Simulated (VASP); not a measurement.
# What spin-orbit coupling changes in NiPt

Aim: run bands, DOS and a relaxation of NiPt twice, without and with spin-orbit coupling. All runs use PBEsol. Left out of this account: 1 further run (self-consistent run: a reference on another mesh). The start is a computed cell from the Materials Project.

Main program and level: VASP 6.6.1; PBEsol, spin-polarised from a ferromagnetic start (one magnetic atom a cell); plane waves and PAW (Ni, Pt), in the first sound run; inputs show where later runs differ.

## 1. Starting point

It takes space group P4/mmm (No. 123, tetragonal). The conventional cell has a = 2.710 Å, b = 2.710 Å, c = 3.578 Å, α = 90.00°, β = 90.00°, γ = 90.00°. Ni has 8 Pt at 2.62 Å and 4 Ni at 2.71 Å nearest. Pt has 8 Ni at 2.62 Å and 4 Pt at 2.71 Å nearest. Farther neighbours are not listed.

Structure file:

```cif
data_structure
_symmetry_space_group_name_H-M 'P 1'
_symmetry_Int_Tables_number 1
_cell_length_a 2.7099
_cell_length_b 2.7099
_cell_length_c 3.5783
_cell_angle_alpha 90.000
_cell_angle_beta 90.000
_cell_angle_gamma 90.000
_cell_volume 26.28
loop_
_atom_site_label
_atom_site_type_symbol
_atom_site_fract_x
_atom_site_fract_y
_atom_site_fract_z
_atom_site_occupancy
Ni1 Ni 0.50000 0.50000 0.50000 1
Pt2 Pt 0.00000 0.00000 0.00000 1
```

## 2. Band structure (PBEsol)

The mesh alone shows little of the dispersion and can miss band extrema, so KPOINTS_OPT adds a path through the symmetry points after the self-consistent cycle. PBEsol restores the gradient expansion of exchange and is tuned for the cells of solids.

File INCAR:

```
SYSTEM = NiPt
PREC = Accurate
ENCUT = 400
EDIFF = 1E-06
NELM = 100
ISMEAR = -1
SIGMA = 0.05
LREAL = .FALSE.
ALGO = Normal
GGA = PS
NBANDS = 24
ISPIN = 2
MAGMOM = 1 0
LASPH = .TRUE.
LMAXMIX = 4
LORBIT = 11
LWAVE = .FALSE.
LCHARG = .FALSE.
KPAR = 2
```

File POSCAR:

```
NiPt
1.0
    2.7099397941      0.0000000000      0.0000000000
    0.0000000000      2.7099397941      0.0000000000
    0.0000000000      0.0000000000      3.5783200000
Ni Pt
1 1
Direct
    0.5000000000      0.5000000000      0.5000000000
    0.0000000000      0.0000000000      0.0000000000
```

File KPOINTS:

```
Automatic mesh
0
Gamma
12 12 9
0 0 0
```

File KPOINTS_OPT:

```
Line mode
16
Line-mode
Reciprocal
  0.00000000   0.00000000   0.00000000 GAMMA
  0.00000000   0.50000000   0.00000000 X

  0.00000000   0.50000000   0.00000000 X
  0.50000000   0.50000000   0.00000000 M

  0.50000000   0.50000000   0.00000000 M
  0.00000000   0.00000000   0.00000000 GAMMA

  0.00000000   0.00000000   0.00000000 GAMMA
  0.00000000   0.00000000   0.50000000 Z

  0.00000000   0.00000000   0.50000000 Z
  0.00000000   0.50000000   0.50000000 R

  0.00000000   0.50000000   0.50000000 R
  0.50000000   0.50000000   0.50000000 A

  0.50000000   0.50000000   0.50000000 A
  0.00000000   0.00000000   0.50000000 Z

  0.00000000   0.50000000   0.00000000 X
  0.00000000   0.50000000   0.50000000 R

  0.50000000   0.50000000   0.00000000 M
  0.50000000   0.50000000   0.50000000 A
```

Potentials, in the order of the species: Ni and Pt (PBE family, release 64).

Started as:

```console
$ mpirun -np 2 vasp_std
```

Log:

```text
[banner, memory and clock lines left out]
running    2 mpi-ranks, on    1 nodes
 distrk:  each k-point on    1 cores,    2 groups
 distr:  one band on    1 cores,    1 groups

 POSCAR found type information on POSCAR NiPt
 POSCAR found :  2 types and       2 ions
|                                                                             |
|               ----> ADVICE to this user running VASP <----                  |
|                                                                             |
|     You enforced a specific xc type in the INCAR file but a different       |
|     [... a line on the potential file left out ...]
|     I HOPE YOU KNOW WHAT YOU ARE DOING!                                     |
|                                                                             |

 LDA part: xc-table for (Slater+PW92), standard interpolation
 POSCAR, INCAR and KPOINTS ok, starting setup
 FFT: planning ... GRIDC
 FFT: planning ... GRID_SOFT
 FFT: planning ... GRID
 WAVECAR not read
 entering main loop
       N       E                     dE             d eps       ncg     rms          rms(c)
DAV:   1     0.880450636304E+02    0.88045E+02   -0.73082E+03 14464   0.794E+02
DAV:   2    -0.107346035107E+02   -0.98780E+02   -0.90659E+02 14952   0.194E+02
DAV:   3    -0.148537197230E+02   -0.41191E+01   -0.40298E+01 16656   0.416E+01
DAV:   4    -0.149015028607E+02   -0.47783E-01   -0.47761E-01 16480   0.415E+00
DAV:   5    -0.149026272298E+02   -0.11244E-02   -0.11243E-02 17088   0.660E-01    0.173E+01
DAV:   6    -0.168132287064E+02   -0.19106E+01   -0.12189E+01 16776   0.698E+01    0.210E+01
DAV:   7    -0.133320156348E+02    0.34812E+01   -0.50115E+00 17808   0.589E+01    0.585E+00
DAV:   8    -0.132885643335E+02    0.43451E-01   -0.19316E-01 19704   0.409E+00    0.231E+00
DAV:   9    -0.132779348415E+02    0.10629E-01   -0.98915E-03 20792   0.115E+00    0.800E-01
DAV:  10    -0.132771996629E+02    0.73518E-03   -0.82394E-04 18144   0.252E-01    0.243E-01
DAV:  11    -0.132771190515E+02    0.80611E-04   -0.15746E-04 19728   0.176E-01    0.951E-02
DAV:  12    -0.132771289714E+02   -0.99199E-05   -0.41180E-05 17144   0.625E-02    0.509E-02
DAV:  13    -0.132771257906E+02    0.31808E-05   -0.54186E-06 17680   0.380E-02    0.133E-02
DAV:  14    -0.132771253094E+02    0.48117E-06   -0.81093E-07 10728   0.116E-02
   1 F= -.13277125E+02 E0= -.13263669E+02  d E =-.269117E-01  mag=     1.0309
 Start KPOINTS_OPT (optional k-point list driver)
k-point batch [1-140\144]
       N       E                     dE             ncg
DAV:   1     0.350043610438E+05   -0.49373E+05    14312
DAV:   2     0.209820756752E+05   -0.14022E+05    14944
DAV:   3     0.203626633705E+05   -0.61941E+03    16544
DAV:   4     0.203550366579E+05   -0.76267E+01    17104
DAV:   5     0.203548618372E+05   -0.17482E+00    17144
DAV:   6     0.203548555940E+05   -0.62432E-02    18480
DAV:   7     0.203548554205E+05   -0.17347E-03    16168
DAV:   8     0.203548554135E+05   -0.70254E-05    13176
DAV:   9     0.203548554127E+05   -0.78469E-06    12424
k-point batch [141-144\144]
       N       E                     dE             ncg
DAV:   1     0.843142294547E+05   -0.27217E+04      416
DAV:   2     0.838992372366E+05   -0.41499E+03      432
DAV:   3     0.838843069462E+05   -0.14930E+02      464
DAV:   4     0.838841362879E+05   -0.17066E+00      512
DAV:   5     0.838841319570E+05   -0.43309E-02      504
DAV:   6     0.838841317780E+05   -0.17896E-03      544
DAV:   7     0.838841317725E+05   -0.55460E-05      464
DAV:   8     0.838841317722E+05   -0.26668E-06      432
```

The job ended after 66 s (2 MPI ranks of AMD EPYC 7R43, shared host; peak memory 0.45 GiB; 2.1 min of CPU time).

Lines that name or quote the potential files are left out of all logs, and their timing lines are given in words.

Parts of OUTCAR (step 2):

```text
ion  position               nearest neighbor table
   1  0.500  0.500  0.500-   2 2.62   2 2.62   2 2.62   2 2.62   2 2.62   2 2.62   2 2.62   2 2.62

  LATTYP: Found a simple tetragonal cell.
 ALAT       =     2.7099397941
 C/A-ratio  =     1.3204426193

 Subroutine GETGRP returns: Found 16 space group operations
 (whereof 16 operations were pure point group operations)

The static configuration has the point symmetry D_4h.

 Found    140 irreducible k-points:

   k-points           NKPTS =    140   k-points in BZ     NKDIM =    140   number of bands    NBANDS=     24

   dimension x,y,z NGX =    18 NGY =   18 NGZ =   24
   dimension x,y,z NGXF=    36 NGYF=   36 NGZF=   48

   ENCUT  =  400.0 eV  29.40 Ry    5.42 a.u.   4.42  4.42  5.84*2*pi/ulx,y,z

   NELECT =      20.0000    total number of electrons

 k-points in reciprocal lattice and weights: Automatic mesh
   0.00000000  0.00000000  0.00000000       0.001
   0.08333333  0.00000000  0.00000000       0.003
   0.16666667  0.00000000  0.00000000       0.003
   0.25000000  0.00000000  0.00000000       0.003
   0.33333333  0.00000000  0.00000000       0.003
   0.41666667  0.00000000  0.00000000       0.003
   0.50000000  0.00000000  0.00000000       0.002
   0.08333333  0.08333333  0.00000000       0.003
   0.16666667  0.08333333  0.00000000       0.006
[...]
0.50000000  0.41666667  0.44444444       0.006
   0.50000000  0.50000000  0.44444444       0.002

 average (electrostatic) potential at core
       1 -80.8826       2 -63.7928

 E-fermi :  10.0984

 spin component 1
 k-point     1 :       0.0000    0.0000    0.0000
  band No.  band energies     occupation
    ...
      7       8.4234      1.00000
      8       9.0142      1.00000
      9       9.8853      0.98608
     10      10.0041      0.86835
     11      10.0041      0.86835
     12      13.0821      0.00000
     13      20.9131      0.00000
     14      21.7523      0.00000
     15      21.7523      0.00000
     16      28.1490      0.00000
    ...

 k-point     2 :       0.0833    0.0000    0.0000
  band No.  band energies     occupation
    ...
      7       8.3776      1.00000
      8       9.0033      1.00000
      9       9.5287      0.99999
     10       9.7252      0.99943
     11       9.9560      0.94515
     12      13.7514      0.00000
     13      20.2702      0.00000
     14      21.3609      0.00000
     15      22.0941      0.00000
     16      28.3213      0.00000
    ...

 k-point     3 :       0.1667    0.0000    0.0000
  band No.  band energies     occupation
    ...
      7       8.2455      1.00000
      8       8.7185      1.00000
      9       9.0035      1.00000
     10       9.3293      1.00000
     11       9.8144      0.99660
     12      15.1571      0.00000
     13      18.3489      0.00000
     14      21.1666      0.00000
     15      23.0410      0.00000
     16      27.8003      0.00000
    ...

 k-point     4 :       0.2500    0.0000    0.0000
  band No.  band energies     occupation
    ...
      7       8.0391      1.00000
      8       8.0646      1.00000
      9       8.8804      1.00000
     10       9.1296      1.00000
     11       9.5862      0.99996
     12      16.2367      0.00000
     13      16.8207      0.00000
     14      21.0478      0.00000
     15      24.4298      0.00000
     16      26.4467      0.00000
    ...

 k-point     5 :       0.3333    0.0000    0.0000
  band No.  band energies     occupation
    ...
      7       7.7848      1.00000
      8       7.8796      1.00000
      9       8.5371      1.00000
     10       9.2848      1.00000
     11       9.4956      0.99999
     12      14.3632      0.00000
     13      18.5929      0.00000
     14      20.9819      0.00000
     15      25.2532      0.00000
     16      26.1149      0.00000
    ...

 k-point     6 :       0.4167    0.0000    0.0000
  band No.  band energies     occupation
    ...
      7       7.6803      1.00000
      8       8.1244      1.00000
      9       8.3468      1.00000
     10       8.9322      1.00000
     11      10.0421      0.75487
     12      12.9567      0.00000
     13      20.3438      0.00000
     14      21.0055      0.00000
     15      24.3634      0.00000
     16      25.1920      0.00000
    ...

  Total       -1.0747661     -1.0747661     -0.7970266      0.0000000     -0.0000000     -0.0000000
  in kB      -65.5278715    -65.5278715    -48.5942544      0.0000000     -0.0000000     -0.0000000
  external PRESSURE =     -59.8833325 kB  Pullay stress =       0.0000000 kB

  energy-cutoff  :      400.00
  volume of cell :       26.28
      direct lattice vectors                 reciprocal lattice vectors
     2.709939794  0.000000000  0.000000000     0.369011888  0.000000000  0.000000000
     0.000000000  2.709939794  0.000000000     0.000000000  0.369011888  0.000000000
     0.000000000  0.000000000  3.578320000     0.000000000  0.000000000  0.279460753

 POSITION                                       TOTAL-FORCE (eV/Angst)
 -----------------------------------------------------------------------------------
      1.35497      1.35497      1.78916         0.000000      0.000000      0.000000
      0.00000      0.00000      0.00000         0.000000      0.000000      0.000000
 -----------------------------------------------------------------------------------
    total drift:                                0.000000     -0.000000     -0.000000

  FREE ENERGIE OF THE ION-ELECTRON SYSTEM (eV)
  ---------------------------------------------------
  free  energy   TOTEN  =       -13.2771253094 eV

  energy  without entropy=      -13.2502136390  energy(sigma->0) =      -13.26366947

 total charge
# of ion       s       p       d       tot
------------------------------------------
    1        0.440   0.467   8.308   9.215
    2        0.695   0.639   8.036   9.369
--------------------------------------------------
tot          1.135   1.106  16.343  18.584

 magnetization (x)
# of ion       s       p       d       tot
------------------------------------------
    1       -0.002  -0.009   0.717   0.707
    2       -0.005  -0.019   0.353   0.329
--------------------------------------------------
tot         -0.006  -0.028   1.071   1.037

[... 6 further parts left out ...]
```

The magnetic state follows from one typed start and may not be the lowest. Spin-orbit coupling is off here; with elements this heavy it splits and shifts levels by tenths of an eV or more. The PAW data sets were made with PBE, which is usual practice but a small mismatch for other functionals. At this level the cell is under a tension of 6.0 GPa, so at these settings it is away from equilibrium.

Numbers from this step:

```yaml
scf_cycles: 14
electrons: 20
bands: 24
irreducible_k_points: 140
symmetry_operations: 16
free_energy_toten: -13.28 eV
energy_at_zero_smearing: -13.26 eV
fermi_energy: 10.10 eV
pressure: -5.988 GPa
moment_of_the_cell_from_the_last_line_of_the_log: 1.031 μB
metallic: yes
```

Spin moment in the PAW sphere by atom:

```tsv
atom	spin moment in the PAW sphere (μB)
Ni1	0.707
Pt2	0.329
```

Spin up. Electronic bands along the path, in eV, zero at the Fermi level; # counts the bands kept:

```tsv
point	#7	#8	#9	#10	#11	#12	#13	#14
Γ	-1.68	-1.08	-0.21	-0.09	-0.09	2.98	10.81	11.65
0.53 of the way	-2.11	-2.10	-1.30	-0.92	-0.57	5.74	7.07	10.93
X	-2.51	-1.81	-1.67	-1.47	0.29	2.25	10.95	11.31
0.53 of the way	-0.94	-0.90	-0.81	-0.45	0.99	2.32	10.98	12.00
M	-0.15	-0.11	-0.11	0.74	1.57	1.57	7.83	9.79
0.47 of the way	-1.63	-1.53	-1.41	-0.81	-0.13	6.72	8.49	9.28
Γ	-1.68	-1.08	-0.21	-0.09	-0.09	2.98	10.81	11.65
0.53 of the way	-1.49	-1.42	-0.84	-0.84	-0.43	-0.11	13.51	13.51
Z	-2.10	-1.83	-1.83	-1.68	-1.24	-0.70	15.76	16.36
0.47 of the way	-2.68	-2.19	-0.74	-0.59	-0.55	-0.42	10.61	10.94
R	-0.73	-0.46	-0.42	-0.34	-0.15	-0.08	5.04	7.00
0.53 of the way	-2.18	-1.62	-0.79	-0.24	4.08	4.15	5.26	6.80
A	-1.40	-1.37	-0.71	0.74	7.11	7.11	7.19	8.52
0.47 of the way	-2.19	-1.63	-1.48	-1.21	1.14	2.21	10.42	11.08
Z	-2.10	-1.83	-1.83	-1.68	-1.24	-0.70	15.76	16.36
jump to X	-2.51	-1.81	-1.67	-1.47	0.29	2.25	10.95	11.31
0.53 of the way	-2.17	-2.15	-0.89	-0.48	0.19	1.78	6.78	8.32
R	-0.73	-0.46	-0.42	-0.34	-0.15	-0.08	5.04	7.00
jump to M	-0.15	-0.11	-0.11	0.74	1.57	1.57	7.83	9.79
0.47 of the way	-0.93	-0.71	-0.48	0.74	3.96	3.96	7.91	8.23
A	-1.40	-1.37	-0.71	0.74	7.11	7.11	7.19	8.52
```

Of the projections kept (Ni, Pt), the largest for each band there; the rest of the weight can lie on other orbitals:

```tsv
point	#7	#8	#9	#10	#11	#12	#13	#14
Γ	Ni 0.68	Ni 0.76	Pt 0.68	Ni 0.52	Ni 0.52	Pt 0.56	Pt 0.55	Ni 0.52
X	Ni 0.98	Ni 0.99	Ni 1.00	Pt 1.00	Ni 0.89	Pt 0.93	Ni 0.68	Pt 0.60
M	Pt 0.51	Ni 0.66	Ni 0.66	Pt 1.00	Pt 0.56	Pt 0.56	Pt 0.76	Ni 0.63
Γ	Ni 0.68	Ni 0.76	Pt 0.68	Ni 0.52	Ni 0.52	Pt 0.56	Pt 0.55	Ni 0.52
Z	Pt 0.97	Ni 0.98	Ni 0.98	Ni 0.96	Ni 1.00	Pt 1.00	Ni 1.00	Ni 1.00
R	Ni 0.93	Ni 0.65	Ni 0.55	Pt 0.71	Pt 0.67	Ni 0.50	Pt 0.77	Ni 0.57
```

Spin down. The electronic bands at the labelled points (eV, zero at the Fermi level; # counts the bands kept):

```tsv
point	#6	#7	#8	#9	#10	#11	#12	#13
Γ	-1.65	-1.14	-0.59	0.26	0.58	0.58	3.02	11.00
0.53 of the way	-1.79	-1.57	-1.42	-0.66	-0.41	0.08	5.87	7.26
X	-2.02	-1.99	-1.20	-1.09	-0.78	0.82	2.46	11.08
0.53 of the way	-1.59	-0.41	-0.35	-0.02	0.22	1.31	2.51	11.11
M	-0.03	0.37	0.65	0.65	1.00	1.58	1.58	8.07
0.47 of the way	-2.49	-0.93	-0.88	-0.85	-0.28	0.61	6.85	8.67
Γ	-1.65	-1.14	-0.59	0.26	0.58	0.58	3.02	11.00
0.53 of the way	-1.99	-0.94	-0.93	-0.17	-0.17	0.00	0.01	13.61
Z	-1.85	-1.85	-1.18	-0.96	-0.96	-0.47	-0.47	15.88
0.47 of the way	-2.28	-2.20	-1.66	-0.13	-0.03	0.03	0.07	10.77
R	-1.56	-0.42	-0.33	-0.11	0.28	0.34	0.49	5.39
0.53 of the way	-1.90	-1.82	-1.07	-0.15	0.23	4.31	4.40	5.56
A	-2.18	-1.16	-0.86	-0.02	1.01	7.34	7.34	7.37
0.47 of the way	-2.23	-1.96	-1.06	-0.76	-0.62	1.72	2.54	10.57
Z	-1.85	-1.85	-1.18	-0.96	-0.96	-0.47	-0.47	15.88
jump to X	-2.02	-1.99	-1.20	-1.09	-0.78	0.82	2.46	11.08
0.53 of the way	-1.98	-1.74	-1.56	-0.13	0.06	0.65	1.97	7.06
R	-1.56	-0.42	-0.33	-0.11	0.28	0.34	0.49	5.39
jump to M	-0.03	0.37	0.65	0.65	1.00	1.58	1.58	8.07
0.47 of the way	-1.15	-0.39	-0.03	-0.03	1.00	4.18	4.18	8.15
A	-2.18	-1.16	-0.86	-0.02	1.01	7.34	7.34	7.37
```

Of the projections kept (Ni, Pt), the largest for each band there; the rest of the weight can lie on other orbitals:

```tsv
point	#6	#7	#8	#9	#10	#11	#12	#13
Γ	Ni 0.88	Pt 0.51	Ni 0.77	Ni 0.51	Ni 0.61	Ni 0.61	Pt 0.56	Pt 0.55
X	Ni 0.98	Ni 0.93	Pt 1.00	Ni 0.99	Ni 1.00	Ni 0.91	Pt 0.93	Ni 0.69
M	Ni 1.00	Ni 0.51	Ni 0.70	Ni 0.70	Pt 1.00	Pt 0.56	Pt 0.56	Pt 0.75
Γ	Ni 0.88	Pt 0.51	Ni 0.77	Ni 0.51	Ni 0.61	Ni 0.61	Pt 0.56	Pt 0.55
Z	Pt 0.97	Pt 0.97	Ni 0.97	Ni 0.98	Ni 0.98	Pt 1.00	Ni 1.00	Ni 1.00
R	Ni 0.96	Ni 0.55	Pt 0.71	Ni 0.93	Ni 0.73	Pt 0.63	Ni 0.57	Pt 0.74
```

There is no gap at this level.

[end of part 1 of 5]

[Lines on the potential files, build, host, timing and source positions are cut from VASP's logs without a mark.]

[Logs are printed without paths, hosts, clocks, repeated set-up lines and the standing remarks that a program may print on its own settings, such as how far it seeks lower states.]

[Hosts, paths, dates, database ids (printed as entryN), source tags and the programs' standing remarks are cut or masked in the printed files.]

[A measured line is paired with the nearest computed mode of its activity, which favours agreement.]

[In band tables of VASP the shares of atoms and orbitals are scaled to a sum of 1 inside the atoms' spheres.]
